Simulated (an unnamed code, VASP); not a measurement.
# Cross-check of Ti2COF (Ti2COF MXene monolayer) between VASP and the unnamed code

Aim: how closely do two programs agree when they are given the same cell, functional and k mesh? The cell is taken from a series of runs on this material, whose earlier steps may have relaxed, scaled, displaced or heated it; both programs get it as it stands.

Program: the unnamed code. Level of theory: plane waves, with VASP 6.6.1 beside it; PBE with D3(BJ). Results are calculated unless marked as measured.

### 1. Starting point

The cell holds 5 atoms: 1 F, 2 Ti, 1 C and 1 O. Its edges and angles: a = 3.007 Å, b = 3.007 Å, c = 22.669 Å, α = 90.0°, β = 90.0°, γ = 120.0°. Vacuum lies along c.

### 2. The unnamed code: single point, PBE with D3(BJ)

The unnamed code runs on its PAW soft_1 files.

A single point takes one fixed geometry, so differences don't come from the geometry; what else differs is listed under the comparison.

Contents of input.yaml:

```yaml
crystal:
  lattice:
    - [3.0066140238, 0.0, 0.0]
    - [-1.5033070119, 2.603804124, 0.0]
    - [0.0, 0.0, 22.6690128736]
  atoms:
    - { symbol: F, position: [0.3333333333, 0.6666666667, 0.3970177286] }
    - { symbol: Ti, position: [0.6666666667, 0.3333333333, 0.4525462801] }
    - { symbol: C, position: [0.0, 0.0, 0.5028150926] }
    - { symbol: Ti, position: [0.3333333333, 0.6666666667, 0.5616031507] }
    - { symbol: O, position: [0.6666666667, 0.3333333333, 0.6029822714] }
kpoints:
  mp_grid: { grid: [18, 18, 1] }
  band_path:
    path: [[0, 0, 0], [0.5, 0, 0], [0.33333333, 0.33333333, 0], [0, 0, 0]]
    npoints: 16
hamiltonian:
  xc: pbe
  dispersion: d3bj
  pseudopotentials: { kind: paw, paw: { folder: soft_1 } }
scf:
  occupations: { method: fermi_dirac, width: 0.02585 }
  convergence: { dr2_threshold: 1.0e-10 }
efield:
  axis: 3
  dipole_correction: true
  ramp_position: 0.97
  ramp_width: 0.06
  amplitude: 0
output:
  dos: { projected: true, e_range: [-6, 5] }
  write_potential: true
  write_density: true
  volumetric_format: npy
  elf: true
```

Launch:

```
> dft run input.yaml --threads 2 --pin off --max-ram 3072MiB --backend cpu --events-out ev --progress --plain --runs-dir out
```

Numbers of over 12 decimals in the logs are rounded to 6 here.

What it wrote:

```text
Engine: dft, aarch64-unknown-linux-gnu
Pseudopotentials: kind: paw
Pseudopotential: F, paw, valence charge 7, recommended cutoff 420 eV (normal), soft_1/F.paw
Pseudopotential: Ti, paw, valence charge 12, recommended cutoff 420 eV (normal), soft_1/Ti.paw
Pseudopotential: C, paw, valence charge 4, recommended cutoff 420 eV (normal), soft_1/C.paw
Pseudopotential: O, paw, valence charge 6, recommended cutoff 420 eV (normal), soft_1/O.paw
Functional definition: PBE
  parameter kappa = 0.804
  parameter beta = 0.066725
  exchange = pbe_x(kappa = kappa, mu = beta*pi^2/3)
  correlation = pbe_c(beta = beta)
Crystal: 5 atoms, lattice volume = 177.467 Å³
Basis set: ecut = 420 eV, 3351 PW (Γ)
Bands: 26, of which v1, the nominal top of the filled ones, is band 21 counted from 1 (20 counted from 0)
Symmetry: 6 space group operations
Space group: P3m1 (ITA 156), of the structure as read, at distance tolerance 5.6e-5 Å
k-points: 37 of 324 (time reversal used)
Non-local potential: F, projectors of the file, l = 0: 2, l = 1: 2, l = 2: 1
Non-local potential: Ti, projectors of the file, l = 0: 3, l = 1: 2, l = 2: 3, l = 3: 1
Non-local potential: C, projectors of the file, l = 0: 2, l = 1: 2, l = 2: 1
Non-local potential: O, projectors of the file, l = 0: 2, l = 1: 2, l = 2: 1
PAW form: soft (Blöchl's): semilocal exchange-correlation on the pseudo side does not see the compensation charge
PAW one-centre angular grid: F, 110 points (default); XC on 64 Gauss nodes
PAW one-centre angular grid: Ti, 590 points (default); XC on 64 Gauss nodes
PAW one-centre angular grid: C, 110 points (default); XC on 64 Gauss nodes
PAW one-centre angular grid: O, 110 points (default); XC on 64 Gauss nodes
Initial density: superposition of atomic densities (neutral atoms: chi_scale 0, normalization atom)
Initial wavefunctions: pseudopotential atomic-orbital guess
Functional: x = pbe(κ = 0.804, μ = 0.219515), c = pbe(β = 0.066725)
SCF iter   1: F=—  HF=-6638.829986 eV  |F-HF|=—  |Δ(HF+E_count)|=         —  Δρ=1.07e-1  dr2=2.84e1  ethr=3.10e-3  p=-0.000 e·Å  D=-1.28e-7 V/Å  ΔV_dip=0.00 eV  dr2_dipole=6.20e-1  V_vac-E_F(+/−)=8.18/8.18 eV  ⟨swp⟩=8.7  Hψ=5174  notcnv=0
efield: sawtooth ramp at fractional position 0.9700 (set: `efield.ramp_position`, or a place that a band, a saddle search or an elastic batch's reference lends), width 0.0600; the density the first Hamiltonian is built on has a dipole p = -0.000 e·Å; the dipole correction subtracts the counter field D = -1.28e-7 V/Å, which shifts the + side's vacuum level by +0.00 eV against the − side's; the planar-averaged density in the ramp window peaks in size at 1.7e-6 e/Å³
preconditioner: auto → LDOS  [insulator: Δε(μ)=0.101 eV  Ē_g=10.186 eV  σ=0.026 eV  W_gap=0.56  n_scr=14 (ndim 8)  ℏωp=13.4 eV  f_vac=0.664  D(μ)=1.57/eV (n_scr^D=8)  ε∞_Penn≈2.7  β→1.0]
SCF iter   2: F=—  HF=-6638.773960 eV  |F-HF|=—  |Δ(HF+E_count)|=   5.60e-2  Δρ=1.35e-1  dr2=3.66e1  ethr=3.10e-3  p=-0.064 e·Å  D=-6.49e-2 V/Å  ΔV_dip=1.47 eV  dr2_dipole=2.91e-2  V_vac-E_F(+/−)=4.21/2.74 eV  ⟨swp⟩=4.3  Hψ=2955  notcnv=0  defer=35
SCF iter   3: F=—  HF=-6632.539326 eV  |F-HF|=—  |Δ(HF+E_count)|=    6.23e0  Δρ=1.84e-2  dr2=9.57e-1  ethr=3.10e-3  p=-0.033 e·Å  D=-3.33e-2 V/Å  ΔV_dip=0.75 eV  dr2_dipole=1.40e-1  V_vac-E_F(+/−)=5.54/4.79 eV  ⟨swp⟩=4.1  Hψ=2771  notcnv=0  defer=10
SCF iter   4: F=—  HF=-6632.444104 eV  |F-HF|=—  |Δ(HF+E_count)|=   9.52e-2  Δρ=6.13e-3  dr2=2.07e-1  ethr=2.33e-3  p=-0.048 e·Å  D=-4.86e-2 V/Å  ΔV_dip=1.10 eV  dr2_dipole=3.55e-2  V_vac-E_F(+/−)=5.94/4.84 eV  ⟨swp⟩=2.2  Hψ=1823  notcnv=0  defer=25
SCF iter   5: F=—  HF=-6632.433057 eV  |F-HF|=—  |Δ(HF+E_count)|=   1.10e-2  Δρ=1.68e-3  dr2=1.96e-2  ethr=5.04e-4  p=-0.065 e·Å  D=-6.59e-2 V/Å  ΔV_dip=1.49 eV  dr2_dipole=2.84e-3  V_vac-E_F(+/−)=6.08/4.58 eV  ⟨swp⟩=3.1  Hψ=1424  notcnv=0  defer=25
SCF iter   6: F=—  HF=-6632.432095 eV  |F-HF|=—  |Δ(HF+E_count)|=   9.62e-4  Δρ=6.90e-4  dr2=3.96e-3  ethr=4.79e-5  p=-0.063 e·Å  D=-6.44e-2 V/Å  ΔV_dip=1.46 eV  dr2_dipole=7.94e-4  V_vac-E_F(+/−)=6.07/4.61 eV  ⟨swp⟩=2.7  Hψ=1760  notcnv=0  defer=24
SCF iter   7: F=—  HF=-6632.431861 eV  |F-HF|=—  |Δ(HF+E_count)|=   2.33e-4  Δρ=2.78e-4  dr2=5.03e-4  ethr=9.66e-6  p=-0.066 e·Å  D=-6.75e-2 V/Å  ΔV_dip=1.53 eV  dr2_dipole=8.82e-5  V_vac-E_F(+/−)=6.10/4.57 eV  ⟨swp⟩=2.1  Hψ=1131  notcnv=0  defer=24
SCF iter   8: F=—  HF=-6632.431902 eV  |F-HF|=—  |Δ(HF+E_count)|=   4.06e-5  Δρ=1.19e-4  dr2=3.30e-5  ethr=1.23e-6  p=-0.067 e·Å  D=-6.85e-2 V/Å  ΔV_dip=1.55 eV  dr2_dipole=3.62e-6  V_vac-E_F(+/−)=6.10/4.55 eV  ⟨swp⟩=2.2  Hψ=1203  notcnv=0  defer=24
SCF iter   9: F=—  HF=-6632.431905 eV  |F-HF|=—  |Δ(HF+E_count)|=   2.64e-6  Δρ=3.86e-5  dr2=3.09e-6  ethr=8.04e-8  p=-0.067 e·Å  D=-6.82e-2 V/Å  ΔV_dip=1.55 eV  dr2_dipole=2.62e-7  V_vac-E_F(+/−)=6.10/4.55 eV  ⟨swp⟩=2.0  Hψ=1277  notcnv=0  defer=24
SCF iter  10: F=—  HF=-6632.431944 eV  |F-HF|=—  |Δ(HF+E_count)|=   3.91e-5  Δρ=7.03e-6  dr2=5.12e-8  ethr=7.53e-9  p=-0.067 e·Å  D=-6.81e-2 V/Å  ΔV_dip=1.54 eV  dr2_dipole=3.53e-10  V_vac-E_F(+/−)=6.10/4.55 eV  ⟨swp⟩=2.5  Hψ=1830  notcnv=0  defer=24
SCF iter  11: F=—  HF=-6632.431944 eV  |F-HF|=—  |Δ(HF+E_count)|=   6.03e-9  Δρ=9.77e-7  dr2=2.04e-9  ethr=1.25e-10  p=-0.067 e·Å  D=-6.81e-2 V/Å  ΔV_dip=1.54 eV  dr2_dipole=1.73e-10  V_vac-E_F(+/−)=6.10/4.55 eV  ⟨swp⟩=2.7  Hψ=1795  notcnv=0  defer=24
SCF iter  12: F=—  HF=-6632.431944 eV  |F-HF|=—  |Δ(HF+E_count)|=   1.13e-9  Δρ=3.81e-7  dr2=2.17e-10  ethr=4.98e-12  p=-0.067 e·Å  D=-6.81e-2 V/Å  ΔV_dip=1.54 eV  dr2_dipole=9.70e-12  V_vac-E_F(+/−)=6.10/4.55 eV  ⟨swp⟩=2.4  Hψ=1585  notcnv=0  defer=24
SCF iter  13: F=-6632.431944 eV  HF=-6632.431944 eV  |F-HF|=1.09e-11  |Δ(HF+E_count)|=  2.60e-10  Δρ=1.05e-7  dr2=1.81e-11  ethr=1.00e-12  p=-0.067 e·Å  D=-6.81e-2 V/Å  ΔV_dip=1.54 eV  dr2_dipole=6.62e-13  V_vac-E_F(+/−)=6.10/4.55 eV  ⟨swp⟩=8.7  Hψ=3665  notcnv=0
SCF 1 converged in 13 iterations: F = -6632.431944 eV  dr2 = 1.81e-11
  greatest PAW one-centre occupation: 0.999 electrons in one spin orbital (limit 2), on the Ti atom at site 3 (counted from 0), in its partial waves of l = 0
NSCF: frozen V_eff on 49 k-points
efield: sawtooth ramp at fractional position 0.9700 (kept from the solve that this one continues, or follows in the run), width 0.0600; the density the first Hamiltonian is built on has a dipole p = -0.067 e·Å; the dipole correction subtracts the counter field D = -6.81e-2 V/Å, which shifts the + side's vacuum level by +1.54 eV against the − side's; the planar-averaged density in the ramp window peaks in size at 1.8e-6 e/Å³
WARN: The output density's exchange-correlation potential varies sharply where the density is thin. Do not read a vacuum level from v_tot or v_xc, or from such a field of the output density. On a cell that repeats whose density bears no net charge and no dipole along the vacuum's axis use v_es (v_loc + v_h of the components); under efield.dipole_correction with no amplitude use v_es + v_field, which holds any externa [...]
SCF converged after 13 iterations
Free energy (F): -6632.431944 eV
Harris-Foulkes:  -6632.431944 eV  (|F-HF|=1.09e-11)
Internal energy: -6632.425701 eV  (E = F + TS)
E sigma→0 (E₀):  -6632.428822 eV
Entropy (-TS):   -0.006242 eV (-1.248 meV/atom)
Fermi energy:    -0.056904 eV
Dipole field:    D = -0.068105 V/Å  (p = -0.066794 e·Å, saw-weighted, corrected)
Work function:   Φ+ = 6.0978 eV   Φ− = 4.5539 eV
Levels:          The Fermi level and band energies are counted from a zero that moves with the ramp; work functions are not
--- Per-component energies (eV) ---
  E_band       = -840.757701
  E_kinetic    = 1014.250847
  E_local      = -43167.278847  (includes V_loc(G=0)·N_el)
  E_nonlocal   = 281.544292
  E_hartree    = 21019.931220
  E_xc         = -430.370107
  E_vxc        = -542.328392  (∫ρ·V_xc dr)
  E_paw        = -2549.205642  (= ΣΔE_a)
  E_vpaw       = -466.934510  (= ΣTr[D̂ρ^β])
  E_aug_tail   = 0.001338  (compensation charges beyond the density's cutoff)
  E_efield     = 0.002274  (sawtooth field / dipole correction)
  E_vefield    = 0.125081  (∫n·V_field dr)
  E_ewald      = 17199.842492
  E_disp       = -1.143568  (pairwise vdW)
  E_smearing   = -0.006242  (= −TS)
  E_closure    = 0.000000  (closes the sum)
  Σ components = -6632.431944   (vs F -6632.431944, Δ=0.00e0)
--- Band table (eV; the first three rows and the last of 37) ---
  k-point 0: bands = [... 17 lower, -2.8124, -1.8171, -1.8171, 0.2919, 0.2919, 0.9085, 1.3834, 1.3834, ... 1 higher]
  k-point 1: bands = [... 17 lower, -2.7978, -1.9269, -1.8645, 0.2474, 0.3292, 0.9075, 1.3856, 1.4121, ... 1 higher]
  k-point 2: bands = [... 17 lower, -2.8377, -2.1688, -1.9867, 0.1335, 0.4370, 0.8783, 1.4195, 1.4881, ... 1 higher]
  k-point 36: bands = [... 17 lower, -3.7934, -3.5934, -3.0969, 0.6006, 1.1631, 1.3205, 1.6766, 2.0916, ... 1 higher]
```

Run time: 22 s. Hardware: 2 threads of Arm Neoverse V1, shared host; peak memory 0.5 GiB.

Reading the cycles: dr2 is the Hartree energy of the density residual (eV), the measure of convergence; HF is the Harris–Foulkes estimate of the energy, which meets the free energy F at convergence.

### 3. VASP: single point, PBE with D3(BJ)

The same cell, functional, mesh and smearing now go to VASP, with its own data sets.

Lines of VASP's logs that name or quote its potential files are left out.

Contents of INCAR:

```
SYSTEM = Ti2COF
PREC = Accurate
ENCUT = 520
EDIFF = 1E-06
NELM = 120
ISMEAR = -1
SIGMA = 0.02585
LREAL = .FALSE.
ALGO = Normal
GGA = PE
IVDW = 12
NBANDS = 26
LASPH = .TRUE.
LORBIT = 11
LWAVE = .FALSE.
LCHARG = .FALSE.
ISIF = 2
LDIPOL = .TRUE.
IDIPOL = 3
DIPOL = 0.5 0.5 0.504
LVHAR = .TRUE.
GGA_COMPAT = .FALSE.
NELMDL = -8
KPAR = 2
```

Contents of POSCAR:

```
Ti2COF
1.0
    3.0066140238      0.0000000000      0.0000000000
   -1.5033070119      2.6038041240      0.0000000000
    0.0000000000      0.0000000000     22.6690128736
F Ti C O
1 2 1 1
Direct
    0.3333333333      0.6666666667      0.3970177286
    0.6666666666      0.3333333334      0.4525462801
    0.3333333333      0.6666666667      0.5616031507
    1.0000000000      0.0000000000      0.5028150926
    0.6666666666      0.3333333334      0.6029822714
```

Contents of KPOINTS:

```
Automatic mesh
0
Gamma
18 18 1
0 0 0
```

PAW data sets: F, Ti_sv, C and O (PBE family, release 64).

Launch:

```
> mpirun -np 2 vasp_std
```

What it wrote:

```text
[banner, memory and clock lines left out]
running    2 mpi-ranks, on    1 nodes
 distrk:  each k-point on    1 cores,    2 groups
 distr:  one band on    1 cores,    1 groups

 POSCAR found type information on POSCAR F TiC O
 POSCAR found :  4 types and       5 ions
 LDA part: xc-table for (Slater+PW92), standard interpolation
 POSCAR, INCAR and KPOINTS ok, starting setup
 FFT: planning ... GRIDC
 FFT: planning ... GRID_SOFT
 FFT: planning ... GRID
 WAVECAR not read
 entering main loop
       N       E                     dE             d eps       ncg     rms          rms(c)
DAV:   1     0.503471132512E+03    0.50347E+03   -0.21441E+04  2204   0.146E+03
DAV:   2     0.260893297584E+02   -0.47738E+03   -0.46903E+03  2280   0.443E+02
DAV:   3    -0.479037605220E+02   -0.73993E+02   -0.72804E+02  2896   0.168E+02
DAV:   4    -0.542059646364E+02   -0.63022E+01   -0.62955E+01  3160   0.445E+01
DAV:   5    -0.546680824693E+02   -0.46212E+00   -0.46208E+00  2840   0.880E+00
DAV:   6    -0.546813345496E+02   -0.13252E-01   -0.13252E-01  3004   0.185E+00
DAV:   7    -0.546818613088E+02   -0.52676E-03   -0.52676E-03  2864   0.263E-01
DAV:   8    -0.546818689306E+02   -0.76218E-05   -0.76221E-05  3018   0.434E-02    0.266E+01
DAV:   9    -0.435483761695E+02    0.11133E+02   -0.11167E+02  2610   0.861E+01    0.123E+01
DAV:  10    -0.442551641176E+02   -0.70679E+00   -0.63418E+01  2924   0.469E+01    0.896E+00
DAV:  11    -0.423604135608E+02    0.18948E+01   -0.18875E+01  2798   0.238E+01    0.558E+00
DAV:  12    -0.422263909567E+02    0.13402E+00   -0.36179E+00  2474   0.131E+01    0.270E+00
DAV:  13    -0.421587821275E+02    0.67609E-01   -0.60577E-01  2916   0.527E+00    0.179E+00
DAV:  14    -0.421260883578E+02    0.32694E-01   -0.68942E-01  3104   0.569E+00    0.694E-01
[...]
DAV:  21    -0.421164346018E+02   -0.22701E-03   -0.79133E-05  2840   0.588E-02    0.967E-03
DAV:  22    -0.421165736580E+02   -0.13906E-03   -0.15182E-05  2340   0.347E-02    0.704E-03
DAV:  23    -0.421166653312E+02   -0.91673E-04   -0.69295E-06  2232   0.233E-02    0.359E-03
DAV:  24    -0.421167466191E+02   -0.81288E-04   -0.77496E-06  2056   0.246E-02    0.421E-03
DAV:  25    -0.421167666682E+02   -0.20049E-04   -0.27318E-06  1692   0.166E-02    0.187E-03
DAV:  26    -0.421167774244E+02   -0.10756E-04   -0.14500E-06  1562   0.672E-03    0.794E-04
DAV:  27    -0.421167792223E+02   -0.17979E-05   -0.16449E-07  1156   0.330E-03    0.799E-04
DAV:  28    -0.421167800016E+02   -0.77926E-06   -0.55003E-08  1112   0.157E-03
   1 F= -.43260245E+02 E0= -.43257114E+02  d E =-.626114E-02
```

Parts of OUTCAR (step 3):

```text
ion  position               nearest neighbor table
   1  0.333  0.667  0.397-   2 2.14   2 2.14   2 2.14
   2  0.667  0.333  0.453-   4 2.08   4 2.08   4 2.08   1 2.14   1 2.14   1 2.14
   3  0.333  0.667  0.562-   5 1.97   5 1.97   5 1.97   4 2.19   4 2.19   4 2.19
   4  0.000  0.000  0.503-   2 2.08   2 2.08   2 2.08   3 2.19   3 2.19   3 2.19
   5  0.667  0.333  0.603-   3 1.97   3 1.97   3 1.97

  LATTYP: Found a hexagonal cell.
 ALAT       =     3.0066140238
 C/A-ratio  =     7.5397150064

 Subroutine GETGRP returns: Found  6 space group operations
 (whereof  6 operations were pure point group operations)

The static configuration has the point symmetry C_3v.

 Found     37 irreducible k-points:

   k-points           NKPTS =     37   k-points in BZ     NKDIM =     37   number of bands    NBANDS=     26

   dimension x,y,z NGX =    24 NGY =   24 NGZ =  180
   dimension x,y,z NGXF=    48 NGYF=   48 NGZF=  360

   ENCUT  =  520.0 eV  38.22 Ry    6.18 a.u.   5.59  5.59 42.15*2*pi/ulx,y,z

   NELECT =      41.0000    total number of electrons

 k-points in reciprocal lattice and weights: Automatic mesh
   0.00000000  0.00000000  0.00000000       0.003
   0.05555556 -0.00000000  0.00000000       0.019
   0.11111111 -0.00000000  0.00000000       0.019
   0.16666667 -0.00000000  0.00000000       0.019
   0.22222222  0.00000000  0.00000000       0.019
   0.27777778  0.00000000  0.00000000       0.019
   0.33333333 -0.00000000  0.00000000       0.019
   0.38888889  0.00000000  0.00000000       0.019
   0.44444444  0.00000000  0.00000000       0.019
[...]
0.33333333  0.27777778  0.00000000       0.037
   0.33333333  0.33333333  0.00000000       0.006

 dipolmoment           0.000000      0.000000      0.065906 electrons x Angstroem

 average (electrostatic) potential at core
       1 -83.2236       2 -83.2177       3 -83.2096       4 -55.6880       5 -77.1740

 E-fermi :  -1.4419

 k-point     1 :       0.0000    0.0000    0.0000
  band No.  band energies     occupation
    ...
     16      -6.1591      2.00000
     17      -6.1591      2.00000
     18      -4.1920      2.00000
     19      -3.1974      2.00000
     20      -3.1974      2.00000
     21      -1.0964      0.00000
     22      -1.0964      0.00000
     23      -0.4797      0.00000
     24      -0.0078      0.00000
     25      -0.0078      0.00000
    ...

 k-point     2 :       0.0556   -0.0000    0.0000
  band No.  band energies     occupation
    ...
     16      -6.2099      2.00000
     17      -6.1385      2.00000
     18      -4.1768      2.00000
     19      -3.3074      2.00000
     20      -3.2447      2.00000
     21      -1.1405      0.00002
     22      -1.0590      0.00000
     23      -0.4807      0.00000
     24      -0.0051      0.00000
     25       0.0208      0.00000
    ...

 k-point     3 :       0.1111   -0.0000    0.0000
  band No.  band energies     occupation
    ...
     16      -6.3253      2.00000
     17      -6.0806      2.00000
     18      -4.2155      2.00000
     19      -3.5494      2.00000
     20      -3.3666      2.00000
     21      -1.2538      0.00138
     22      -0.9513      0.00000
     23      -0.5098      0.00000
     24       0.0294      0.00000
     25       0.0967      0.00000
    ...

 Edisp (eV)   -1.14346

  Total       0.12789     0.12789     0.08257    -0.00000     0.00000     0.00000
  in kB       1.15457     1.15457     0.74546    -0.00000     0.00000     0.00000
  external pressure =        1.02 kB  Pullay stress =        0.00 kB

  energy-cutoff  :      520.00
  volume of cell :      177.47
      direct lattice vectors                 reciprocal lattice vectors
     3.006614024  0.000000000  0.000000000     0.332600058  0.192026733  0.000000000
    -1.503307012  2.603804124  0.000000000     0.000000000  0.384053467  0.000000000
     0.000000000  0.000000000 22.669012874     0.000000000  0.000000000  0.044113081

 POSITION                                       TOTAL-FORCE (eV/Angst)
 -----------------------------------------------------------------------------------
     -0.00000      1.73587      9.00000         0.000000     -0.000000     -0.023206
      1.50331      0.86793     10.25878        -0.000000      0.000000     -0.019786
     -0.00000      1.73587     12.73099         0.000000     -0.000000     -0.045936
      0.00000      0.00000     11.39832         0.000000     -0.000000      0.025631
      1.50331      0.86793     13.66901        -0.000000     -0.000000      0.063298
 -----------------------------------------------------------------------------------
    total drift:                                0.000002     -0.000001      0.000189

  FREE ENERGIE OF THE ION-ELECTRON SYSTEM (eV)
  ---------------------------------------------------
  free  energy   TOTEN  =       -43.2602445105 eV

  energy  without entropy=      -43.2539833745  energy(sigma->0) =      -43.25711394

 vacuum level on the upper side and lower side of the slab         4.685         3.164

 total charge
# of ion       s       p       d       tot
------------------------------------------
    1        1.739   4.351   0.000   6.090
    2        2.191   6.202   1.965  10.357
    3        2.203   6.264   1.863  10.330
    4        0.893   1.566   0.000   2.459
    5        1.577   3.448   0.000   5.025
--------------------------------------------------
tot          8.602  21.831   3.828  34.262

[... 3 further parts left out ...]
```

This run has no spin polarisation, so a moment on Ti, if there is one, isn't seen. Its electron count is odd, so without a moment it is a metal by construction.

### 4. Comparison

Known differences besides the potentials themselves: the cutoff is 420 eV in the unnamed code and 520 eV in VASP. Total energies have different zeros and are not compared.

The two programs side by side:

```csv
quantity,unnamed code,VASP,difference
"work function, lower of the two faces (eV)",4.55,4.61,-0.05
"work function, higher of the two faces (eV)",6.10,6.13,-0.03
```

Where the cell holds vacuum, a pressure given here is an average over it and none of the material.

### 5. Results

- difference in work function, lower of the two faces (single point, PBE with D3(BJ)): -0.052 eV

What this shows: The difference in work function, lower of the two faces is -0.052 eV (single point, PBE with D3(BJ)). Such differences can come from data sets, numerical settings and the points named under the comparisons, not from the functional's error against experiment.

[Lines on the potential files, build, host, timing and source positions are cut from VASP's logs without a mark.]

[Logs are printed without paths, hosts, clocks, repeated set-up lines and the standing remarks that a program may print on its own settings, such as how far it seeks lower states.]

[Hosts, paths, dates, database ids (printed as entryN), source tags and the programs' standing remarks are cut or masked in the printed files.]

[VASP runs that did not converge can be left out without a line of their own.]
